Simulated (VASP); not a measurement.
Input:

```xyz
3
Lattice="0.0000 2.9326 2.9326 2.9326 0.0000 2.9326 2.9326 2.9326 0.0000" Properties=species:S:1:pos:R:3 pbc="T T T"
Li     4.3309     4.3735     4.3743
Li     1.5393     1.3979     1.4235
Se    -0.0050     0.0938     0.0674
```

Method: PBE GGA, VASP's PBE PAW potentials (set 64) (plane waves; VASP). Run with EDIFF = 1E-03, 400 eV cut-off, 10×10×10 Γ-centred mesh, Fermi-Dirac smearing of 0.050 eV, potentials Li_sv Se.

At this cut-off the stress carries a Pulay error, which pulls relaxed volumes low.

Q: The ions are relaxed. Give the cell that the relaxation ends in.

A: 
```xyz
3
Lattice="0.0000 2.9326 2.9326 2.9326 0.0000 2.9326 2.9326 2.9326 0.0000" Properties=species:S:1:pos:R:3 pbc="T T T"
Li     4.3963     4.3999     4.4013
Li     1.4676     1.4667     1.4676
Se     2.9338     2.9312     5.8615
```
Space group Fm-3m (225), at a tolerance of 0.03 Å.

Q: How much energy does the relaxation gain?

A: The energy (σ→0) changes by -23.8 meV/atom, in 10 ionic steps.

```csv
step,E(σ→0) (eV),max force (eV/Å),pressure (GPa),volume (Å³)
1,-11.0786,0.611,1.28,50.44
2,-11.1056,0.461,0.95,50.44
3,-11.1437,0.176,0.81,50.44
4,-11.1435,0.160,0.69,50.44
5,-11.1436,0.165,0.70,50.44
6,-11.1470,0.104,0.67,50.44
7,-11.1493,0.069,0.66,50.44
8,-11.1493,0.076,0.66,50.44
9,-11.1493,0.072,0.67,50.44
10,-11.1500,0.024,0.66,50.44
```

The structure comes from a computed database's Li2Se entry; how it stands against other phases isn't given here. In the starting cell atoms are displaced from their ideal sites. This run relaxes the ions in a fixed cell. The run is one of a series of settings (EDIFF = 1E-03, EDIFFG = -0.03, IBRION = 2, NSW = 50 against the base run), some of them coarse on purpose.
